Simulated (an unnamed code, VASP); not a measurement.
# Cross-check of TiS2 between VASP and the unnamed code

Wanted: the spread between two codes on one cell, functional and k mesh. The cell is taken from a series of runs on this material, whose earlier steps may have relaxed, scaled, displaced or heated it; both programs get it as it stands.

Method: plane waves, with VASP 6.6.1 beside it; LDA, in the unnamed code.

**1. The starting structure**

The cell holds 3 atoms: 1 Ti and 2 S. Its edges and angles: a = 3.320 Å, b = 3.370 Å, c = 29.504 Å, α = 90.0°, β = 90.0°, γ = 119.5°. Vacuum lies along c.

Structure file:

```xyz
3
Lattice="3.3201 0.0000 0.0000 -1.6600 2.9328 0.0000 0.0000 0.0000 29.5040" Properties=species:S:1:pos:R:3
Ti    0.0000    0.0000   10.0000
S     0.0000    1.9474   11.4009
S     1.6600    0.9854    8.5991
```

**2. VASP: zone-centre phonons, LDA**

Second derivatives magnify differences that forces hide, and they need a tight electronic threshold.

Lines of VASP's logs that name or quote its potential files are left out.

INCAR

```
SYSTEM = TiS2
PREC = Accurate
ENCUT = 500
EDIFF = 1E-08
NELM = 120
ISMEAR = 1
SIGMA = 0.2
LREAL = .FALSE.
ALGO = Normal
GGA = PW92
NBANDS = 18
LASPH = .TRUE.
LORBIT = 11
LWAVE = .FALSE.
LCHARG = .FALSE.
ISIF = 2
IBRION = 8
GGA_COMPAT = .FALSE.
NELMDL = -8
KPAR = 2
```

POSCAR

```
TiS2
1.0
    3.3200996716      0.0000000000      0.0000000000
   -1.6600498358      2.9327964718      0.0000000000
    0.0000000000      0.0000000000     29.5040000000
Ti S
1 2
Direct
    0.0000000000      0.0000000000      0.3389370933
    0.3320018870      0.6640037741      0.3864201162
    0.6679981130      0.3359962259      0.2914540704
```

KPOINTS

```
Automatic mesh
0
Gamma
15 15 1
0 0 0
```

Potentials, in the order of the species: Ti_sv and S (LDA family, release 64).

Started as:

```sh
> mpirun -np 2 vasp_std
```

Numbers of over 12 decimals in the logs are rounded to 6 here.

Log:

```text
[banner, memory and clock lines left out]
running    2 mpi-ranks, on    1 nodes
 distrk:  each k-point on    1 cores,    2 groups
 distr:  one band on    1 cores,    1 groups

 POSCAR found type information on POSCAR TiS
 POSCAR found :  2 types and       3 ions
|                                                                             |
|               ----> ADVICE to this user running VASP <----                  |
|                                                                             |
|     You enforced a specific xc type in the INCAR file but a different       |
|     [... a line on the potential file left out ...]
|     I HOPE YOU KNOW WHAT YOU ARE DOING!                                     |
|                                                                             |

 LDA part: xc-table for (Slater(with rela. corr.)+PW92), standard interpolation
 POSCAR, INCAR and KPOINTS ok, starting setup
 FFT: planning ... GRIDC
 FFT: planning ... GRID_SOFT
 FFT: planning ... GRID
 WAVECAR not read
 entering main loop
       N       E                     dE             d eps       ncg     rms          rms(c)
DAV:   1     0.173886154538E+03    0.17389E+03   -0.10573E+04  2816   0.979E+02
DAV:   2     0.173010308013E+01   -0.17216E+03   -0.16786E+03  3034   0.242E+02
DAV:   3    -0.241650971534E+02   -0.25895E+02   -0.25663E+02  3886   0.876E+01
DAV:   4    -0.253126730139E+02   -0.11476E+01   -0.11457E+01  3212   0.181E+01
DAV:   5    -0.253914623033E+02   -0.78789E-01   -0.78770E-01  3568   0.378E+00
DAV:   6    -0.253924986948E+02   -0.10364E-02   -0.10363E-02  3364   0.493E-01
DAV:   7    -0.253925309519E+02   -0.32257E-04   -0.32256E-04  3528   0.768E-02
DAV:   8    -0.253925312531E+02   -0.30123E-06   -0.30129E-06  3388   0.858E-03    0.149E+01
DAV:   9    -0.227952848952E+02    0.25972E+01   -0.27657E+01  2996   0.462E+01    0.103E+01
DAV:  10    -0.222307263259E+02    0.56456E+00   -0.16292E+01  3034   0.319E+01    0.618E+00
DAV:  11    -0.219051874943E+02    0.32554E+00   -0.39189E+00  2574   0.167E+01    0.272E+00
DAV:  12    -0.218280031607E+02    0.77184E-01   -0.38291E-01  2704   0.531E+00    0.874E-01
DAV:  13    -0.218225386183E+02    0.54645E-02   -0.23552E-02  2934   0.117E+00    0.543E-01
DAV:  14    -0.218241515724E+02   -0.16130E-02   -0.86517E-03  2672   0.605E-01    0.445E-01
[...]
DAV:  26    -0.218218031886E+02   -0.21619E-05   -0.57503E-08  3114   0.124E-03    0.764E-04
DAV:  27    -0.218218053202E+02   -0.21317E-05   -0.58441E-08  2482   0.111E-03    0.673E-04
DAV:  28    -0.218218059970E+02   -0.67677E-06   -0.15123E-08  2402   0.520E-04    0.292E-04
DAV:  29    -0.218218061582E+02   -0.16119E-06   -0.15825E-09  1890   0.376E-04    0.195E-04
DAV:  30    -0.218218063195E+02   -0.16134E-06   -0.90029E-10  1896   0.170E-04    0.959E-05
DAV:  31    -0.218218063417E+02   -0.22136E-07   -0.83470E-11  1632   0.125E-04    0.998E-05
DAV:  32    -0.218218063518E+02   -0.10180E-07    0.15542E-10  1454   0.895E-05    0.586E-05
DAV:  33    -0.218218063560E+02   -0.41728E-08    0.17684E-10  1526   0.481E-05
   1 F= -.21821806E+02 E0= -.21822680E+02  d E =0.262140E-02
 Linear response reoptimize wavefunctions to high precision
DAV:   1    -0.218218063572E+02   -0.11819E-08    0.23995E-10  1612   0.224E-05
DAV:   2    -0.218218063572E+02   -0.32742E-10    0.25197E-10  1526   0.937E-06
 Linear response DOF=           6
 Linear response progress:
  Degree of freedom:   1/  6
       N       E                     dE             d eps       ncg     rms          rms(c)
RMM:   1    -0.687677349810E+00   -0.68768E+00    0.15353E+01  2321   0.127E+02
RMM:   2    -0.663060788836E+00    0.24617E-01   -0.28189E-01  3918   0.441E+00    0.247E-01
RMM:   3    -0.660840773867E+00    0.22200E-02   -0.23825E-02  4595   0.100E+00    0.127E-01
[...]
RMM:   9    -0.667783595706E+00   -0.62375E-05   -0.24835E-05  6093   0.150E-02    0.692E-04
RMM:  10    -0.667794204692E+00   -0.10609E-04   -0.17719E-05  6120   0.903E-03    0.281E-04
RMM:  11    -0.667802623662E+00   -0.84190E-05   -0.13992E-05  6034   0.589E-03    0.966E-05
RMM:  12    -0.667804312777E+00   -0.16891E-05   -0.10773E-05  6192   0.429E-03    0.570E-05
RMM:  13    -0.667804941970E+00   -0.62919E-06   -0.85535E-06  6199   0.330E-03    0.489E-05
RMM:  14    -0.667805572217E+00   -0.63025E-06   -0.69500E-06  6127   0.267E-03    0.460E-05
RMM:  15    -0.667806380600E+00   -0.80838E-06   -0.57374E-06  5570   0.227E-03    0.396E-05
RMM:  16    -0.667804756755E+00    0.16238E-05   -0.44047E-06  5599   0.197E-03    0.345E-05
RMM:  17    -0.667805225527E+00   -0.46877E-06   -0.35334E-06  5775   0.172E-03    0.233E-05
RMM:  18    -0.667805346624E+00   -0.12110E-06   -0.30447E-06  6105   0.152E-03    0.277E-05
RMM:  19    -0.667805432667E+00   -0.86043E-07   -0.29183E-06  6191   0.136E-03    0.475E-05
RMM:  20    -0.667805583310E+00   -0.15064E-06   -0.19596E-06  5800   0.123E-03    0.574E-05
RMM:  21    -0.667805608123E+00   -0.24813E-07   -0.24156E-06  6246   0.111E-03    0.699E-05
RMM:  22    -0.667805651573E+00   -0.43449E-07   -0.16520E-06  5588   0.101E-03    0.779E-05
RMM:  23    -0.667805708123E+00   -0.56550E-07   -0.18014E-06  5113   0.928E-04    0.805E-05
RMM:  24    -0.667805715589E+00   -0.74664E-08   -0.15884E-06  5601   0.852E-04    0.846E-05
[...]
RMM:  13    -0.799206182739E+00    0.72810E-05   -0.15348E-05  5670   0.576E-03    0.222E-04
RMM:  14    -0.799211546801E+00   -0.53641E-05   -0.11524E-05  5505   0.476E-03    0.103E-04
RMM:  15    -0.799210226254E+00    0.13205E-05   -0.90306E-06  5693   0.399E-03    0.950E-05
RMM:  16    -0.799210284908E+00   -0.58653E-07   -0.54085E-06  5513   0.343E-03    0.841E-05
RMM:  17    -0.799210121057E+00    0.16385E-06   -0.37098E-06  5910   0.284E-03    0.185E-04
RMM:  18    -0.799209902525E+00    0.21853E-06   -0.20943E-06  5634   0.241E-03    0.494E-04
RMM:  19    -0.799209640565E+00    0.26196E-06   -0.20828E-06  5112   0.215E-03    0.368E-04
RMM:  20    -0.799209840843E+00   -0.20028E-06   -0.10169E-06  5642   0.183E-03    0.405E-04
RMM:  21    -0.799209567444E+00    0.27340E-06   -0.17887E-06  5554   0.156E-03    0.441E-04
 first order change of Fermi-energy  -0.78471E-03
 force on displaced ion       1 direction 3 :  -0.000   0.480 -14.578
 Linear response progress:
  Degree of freedom:   4/  6
       N       E                     dE             d eps       ncg     rms          rms(c)
RMM:   1    -0.113329337182E+00   -0.11333E+00   -0.17207E-01 10015   0.200E+00
RMM:   2    -0.961843393265E-01    0.17145E-01   -0.11730E-02  7968   0.653E-01    0.115E-01
RMM:   3    -0.967453246283E-01   -0.56099E-03   -0.13693E-03  8775   0.213E-01    0.532E-02
RMM:   4    -0.971726636420E-01   -0.42734E-03   -0.55843E-04  9784   0.100E-01    0.205E-02
RMM:   5    -0.973292442415E-01   -0.15658E-03   -0.11307E-04 10314   0.454E-02    0.982E-03
RMM:   6    -0.973060116129E-01    0.23233E-04   -0.25723E-05  9666   0.225E-02    0.634E-03
RMM:   7    -0.973071392084E-01   -0.11276E-05   -0.16066E-05  9760   0.123E-02    0.208E-03
RMM:   8    -0.973166286441E-01   -0.94894E-05   -0.62543E-06 10787   0.575E-03    0.110E-03
RMM:   9    -0.973179881040E-01   -0.13595E-05    0.43938E-06 10698   0.289E-03    0.474E-04
RMM:  10    -0.973185160704E-01   -0.52797E-06   -0.26585E-06 10771   0.157E-03    0.109E-04
RMM:  11    -0.973177947569E-01    0.72131E-06    0.10020E-06 10902   0.875E-04    0.752E-05
RMM:  12    -0.973178880200E-01   -0.93263E-07   -0.29442E-06 10904   0.488E-04    0.480E-05
RMM:  13    -0.973177429542E-01    0.14507E-06    0.28077E-07 11057   0.278E-04    0.265E-05
RMM:  14    -0.973177852174E-01   -0.42263E-07   -0.10505E-06 10886   0.167E-04    0.828E-06
RMM:  15    -0.973178181106E-01   -0.32893E-07    0.31461E-08 11094   0.996E-05    0.670E-06
RMM:  16    -0.973178331984E-01   -0.15088E-07   -0.20592E-07 10948   0.636E-05    0.267E-06
RMM:  17    -0.973178387531E-01   -0.55547E-08   -0.63286E-09 10961   0.436E-05    0.202E-06
 first order change of Fermi-energy  -0.17339E-02
 force on displaced ion       2 direction 1 :  -4.355   0.013  -0.001
 Linear response progress:
  Degree of freedom:   5/  6
       N       E                     dE             d eps       ncg     rms          rms(c)
RMM:   1    -0.114206021921E+00   -0.11421E+00   -0.17260E-01  5701   0.200E+00
RMM:   2    -0.968897049484E-01    0.17316E-01   -0.11811E-02  4526   0.647E-01    0.116E-01
RMM:   3    -0.974463318675E-01   -0.55663E-03   -0.13765E-03  4932   0.213E-01    0.535E-02
RMM:   4    -0.978738284416E-01   -0.42750E-03   -0.56931E-04  5400   0.103E-01    0.223E-02
RMM:   5    -0.980062249386E-01   -0.13240E-03   -0.11798E-04  5310   0.561E-02    0.179E-02
RMM:   6    -0.980321789732E-01   -0.25954E-04   -0.28156E-05  5175   0.315E-02    0.739E-03
RMM:   7    -0.980108081462E-01    0.21371E-04   -0.72500E-06  5906   0.155E-02    0.261E-03
RMM:   8    -0.980182232468E-01   -0.74151E-05   -0.35895E-05  6103   0.694E-03    0.786E-04
RMM:   9    -0.980211958797E-01   -0.29726E-05    0.72541E-06  6057   0.340E-03    0.570E-04
RMM:  10    -0.980222943070E-01   -0.10984E-05   -0.10550E-05  6085   0.180E-03    0.242E-04
RMM:  11    -0.980212620230E-01    0.10323E-05    0.40124E-06  6134   0.103E-03    0.110E-04
RMM:  12    -0.980213821334E-01   -0.12011E-06   -0.66989E-06  6220   0.581E-04    0.687E-05
RMM:  13    -0.980212946757E-01    0.87458E-07    0.61097E-07  6243   0.332E-04    0.281E-05
RMM:  14    -0.980213227121E-01   -0.28036E-07   -0.18428E-06  6217   0.197E-04    0.577E-06
RMM:  15    -0.980213527752E-01   -0.30063E-07    0.69710E-08  6276   0.119E-04    0.802E-06
RMM:  16    -0.980213634131E-01   -0.10638E-07   -0.42498E-07  6269   0.756E-05    0.286E-06
RMM:  17    -0.980213990217E-01   -0.35609E-07    0.75832E-08  6016   0.542E-05    0.438E-06
RMM:  18    -0.980213906069E-01    0.84148E-08   -0.99056E-08  6179   0.409E-05    0.232E-06
 first order change of Fermi-energy   0.66889E-01
 force on displaced ion       2 direction 2 :  -0.000  -4.351   0.205
 Linear response progress:
  Degree of freedom:   6/  6
       N       E                     dE             d eps       ncg     rms          rms(c)
RMM:   1    -0.168528503507E+00   -0.16853E+00   -0.17256E-01  5696   0.207E+00
RMM:   2    -0.149364128781E+00    0.19164E-01   -0.12708E-02  4695   0.640E-01    0.183E-01
RMM:   3    -0.149723254611E+00   -0.35913E-03   -0.13991E-03  4396   0.270E-01    0.136E-01
RMM:   4    -0.149782982334E+00   -0.59728E-04   -0.71521E-04  4626   0.208E-01    0.701E-02
RMM:   5    -0.149889552739E+00   -0.10657E-03   -0.27780E-04  4804   0.105E-01    0.292E-02
RMM:   6    -0.149927861620E+00   -0.38309E-04   -0.11251E-04  5479   0.555E-02    0.176E-02
RMM:   7    -0.149895432894E+00    0.32429E-04   -0.22765E-05  5716   0.278E-02    0.955E-03
RMM:   8    -0.149884566679E+00    0.10866E-04   -0.73417E-06  5373   0.150E-02    0.331E-03
RMM:   9    -0.149894925054E+00   -0.10358E-04   -0.75567E-06  5863   0.757E-03    0.181E-03
RMM:  10    -0.149891404124E+00    0.35209E-05    0.56131E-06  5823   0.405E-03    0.564E-04
RMM:  11    -0.149890123736E+00    0.12804E-05   -0.10053E-05  5969   0.218E-03    0.331E-04
RMM:  12    -0.149888827133E+00    0.12966E-05   -0.68752E-07  5906   0.105E-03    0.115E-04
RMM:  13    -0.149888375521E+00    0.45161E-06   -0.41589E-06  5331   0.857E-04    0.337E-04
RMM:  14    -0.149888152990E+00    0.22253E-06   -0.10914E-06  5793   0.480E-04    0.868E-05
RMM:  15    -0.149887793190E+00    0.35980E-06   -0.68910E-07  5901   0.268E-04    0.861E-05
RMM:  16    -0.149887619438E+00    0.17375E-06   -0.24766E-07  5666   0.209E-04    0.105E-05
RMM:  17    -0.149887609728E+00    0.97094E-08   -0.84634E-08  5963   0.129E-04    0.329E-05
 first order change of Fermi-energy  -0.64991E+00
 force on displaced ion       2 direction 3 :  -0.000   0.226 -10.080
 Linear response finished
```

OUTCAR, selected parts (step 2):

```text
ion  position               nearest neighbor table
   1  0.000  0.000  0.339-   3 2.39   2 2.39   3 2.39   2 2.39   3 2.40   2 2.40
   2  0.332  0.664  0.386-   1 2.39   1 2.39   1 2.40
   3  0.668  0.336  0.291-   1 2.39   1 2.39   1 2.40

  LATTYP: Found a base centered orthorhombic cell.
 ALAT       =     3.3200996716
 B/A-ratio  =     1.7666918237
 C/A-ratio  =     8.8864802019

 Subroutine GETGRP returns: Found  4 space group operations
 (whereof  2 operations were pure point group operations)

The static configuration has the point symmetry C_1h.
 The point group associated with its full space group is C_2h.

 Found     64 irreducible k-points:

   k-points           NKPTS =     64   k-points in BZ     NKDIM =     64   number of bands    NBANDS=     18

   dimension x,y,z NGX =    24 NGY =   28 NGZ =  216
   dimension x,y,z NGXF=    48 NGYF=   56 NGZF=  432

   ENCUT  =  500.0 eV  36.75 Ry    6.06 a.u.   6.05  6.14 53.79*2*pi/ulx,y,z

   NELECT =      24.0000    total number of electrons

 k-points in reciprocal lattice and weights: Automatic mesh
   0.00000000  0.00000000  0.00000000       0.004
   0.06666667  0.00000000  0.00000000       0.018
   0.13333333  0.00000000  0.00000000       0.018
   0.20000000  0.00000000  0.00000000       0.018
   0.26666667  0.00000000  0.00000000       0.018
   0.33333333  0.00000000  0.00000000       0.018
   0.40000000  0.00000000  0.00000000       0.018
   0.46666667  0.00000000  0.00000000       0.018
   0.00000000  0.06666667  0.00000000       0.009
[...]
0.00000000  0.46666667  0.00000000       0.009
   0.06666667  0.46666667  0.00000000       0.009

 average (electrostatic) potential at core
       1 -85.2124       2 -95.2668       3 -95.2668

  Total       -0.2105238     -1.0008229     -0.0124855      0.0000000     -0.0005275      0.0000000
  in kB       -1.1740803     -5.5815380     -0.0696307      0.0000000     -0.0029420      0.0000000
  external PRESSURE =      -2.2750830 kB  Pullay stress =       0.0000000 kB

  energy-cutoff  :      500.00
  volume of cell :      287.29
      direct lattice vectors                 reciprocal lattice vectors
     3.320099672  0.000000000  0.000000000     0.301195777  0.170485748  0.000000000
    -1.660049836  2.932796472  0.000000000     0.000000000  0.340971496  0.000000000
     0.000000000  0.000000000 29.504000000     0.000000000  0.000000000  0.033893709

 POSITION                                       TOTAL-FORCE (eV/Angst)
 -----------------------------------------------------------------------------------
      0.00000      0.00000     10.00000         0.000000      0.000000      0.000000
     -0.00000      1.94739     11.40094         0.000000     -0.000211      0.005093
      1.66005      0.98541      8.59906        -0.000000      0.000211     -0.005093
 -----------------------------------------------------------------------------------
    total drift:                               -0.000000     -0.000000      0.000021

 Eigenvectors and eigenvalues of the dynamical matrix
 ----------------------------------------------------

   1 f  =   11.410354 THz    71.693368 2PiTHz  380.608435 cm-1    47.189410 meV
             X         Y         Z           dx          dy          dz
      0.000000  0.000000 10.000000     0.000000    0.031523   -0.755855
     -0.000000  1.947388 11.400939     0.000000   -0.018970    0.462044
      1.660050  0.985409  8.599061    -0.000000   -0.018970    0.462044

   2 f  =    9.904621 THz    62.232568 2PiTHz  330.382589 cm-1    40.962202 meV
             X         Y         Z           dx          dy          dz
      0.000000  0.000000 10.000000     0.000000    0.000000    0.000000
     -0.000000  1.947388 11.400939     0.000000   -0.024157    0.706694
      1.660050  0.985409  8.599061    -0.000000    0.024157   -0.706694

   3 f  =    7.408304 THz    46.547747 2PiTHz  247.114425 cm-1    30.638270 meV
             X         Y         Z           dx          dy          dz
      0.000000  0.000000 10.000000     0.000000   -0.000000   -0.000000
     -0.000000  1.947388 11.400939    -0.707107   -0.000000   -0.000000
      1.660050  0.985409  8.599061     0.707107    0.000000    0.000000

   4 f  =    7.333943 THz    46.080523 2PiTHz  244.634007 cm-1    30.330738 meV
             X         Y         Z           dx          dy          dz
      0.000000  0.000000 10.000000    -0.000000    0.000000    0.000000
     -0.000000  1.947388 11.400939     0.000000   -0.706694   -0.024157
      1.660050  0.985409  8.599061    -0.000000    0.706694    0.024157

   5 f  =    5.377773 THz    33.789545 2PiTHz  179.383201 cm-1    22.240672 meV
             X         Y         Z           dx          dy          dz
      0.000000  0.000000 10.000000     0.000000   -0.755002   -0.031250
     -0.000000  1.947388 11.400939    -0.000000    0.462741    0.019193
      1.660050  0.985409  8.599061    -0.000000    0.462741    0.019193

   6 f  =    5.208467 THz    32.725763 2PiTHz  173.735757 cm-1    21.540479 meV
             X         Y         Z           dx          dy          dz
      0.000000  0.000000 10.000000    -0.758749   -0.000000   -0.000000
     -0.000000  1.947388 11.400939     0.460597    0.000000    0.000000
      1.660050  0.985409  8.599061     0.460597    0.000000   -0.000000

   7 f/i=    0.002368 THz     0.014878 2PiTHz    0.078984 cm-1     0.009793 meV
             X         Y         Z           dx          dy          dz
      0.000000  0.000000 10.000000    -0.000000   -0.125250    0.641855
     -0.000000  1.947388 11.400939    -0.000000   -0.102284    0.525076
      1.660050  0.985409  8.599061    -0.000000   -0.102284    0.525076

   8 f/i=    0.009237 THz     0.058037 2PiTHz    0.308107 cm-1     0.038200 meV
             X         Y         Z           dx          dy          dz
      0.000000  0.000000 10.000000     0.000000   -0.642877   -0.125414
     -0.000000  1.947388 11.400939     0.000000   -0.524451   -0.102184
      1.660050  0.985409  8.599061     0.000000   -0.524451   -0.102184

   9 f/i=    0.016615 THz     0.104395 2PiTHz    0.554217 cm-1     0.068714 meV
             X         Y         Z           dx          dy          dz
      0.000000  0.000000 10.000000     0.651383    0.000000    0.000000
     -0.000000  1.947388 11.400939     0.536517    0.000000    0.000000
      1.660050  0.985409  8.599061     0.536517    0.000000    0.000000

 ELASTIC MODULI CONTR FROM IONIC RELAXATION (kBar)
 Direction    XX          YY          ZZ          XY          YZ          ZX
 --------------------------------------------------------------------------------
 XX         -93.6513    -65.3340   -150.5707      0.0000     49.6499     -0.0000
 YY         -65.3340    -84.0009   -144.1618      0.0000    -39.7876     -0.0000
 ZZ        -150.5707   -144.1618   -281.9136      0.0000      4.0507     -0.0000
 XY           0.0000      0.0000      0.0000    -17.2306     -0.0000     48.3639
 YZ          49.6499    -39.7876      4.0507     -0.0000   -170.4862      0.0000
 ZX          -0.0000     -0.0000     -0.0000     48.3639      0.0000   -135.7507
 --------------------------------------------------------------------------------
```

(Part 1 of 2 ends here.)

[Lines on the potential files, build, host, timing and source positions are cut from VASP's logs without a mark.]

[Logs are printed without paths, hosts, clocks, repeated set-up lines and the standing remarks that a program may print on its own settings, such as how far it seeks lower states.]

[Hosts, paths, dates, database ids (printed as entryN), source tags and the programs' standing remarks are cut or masked in the printed files.]

[VASP runs that did not converge can be left out without a line of their own.]
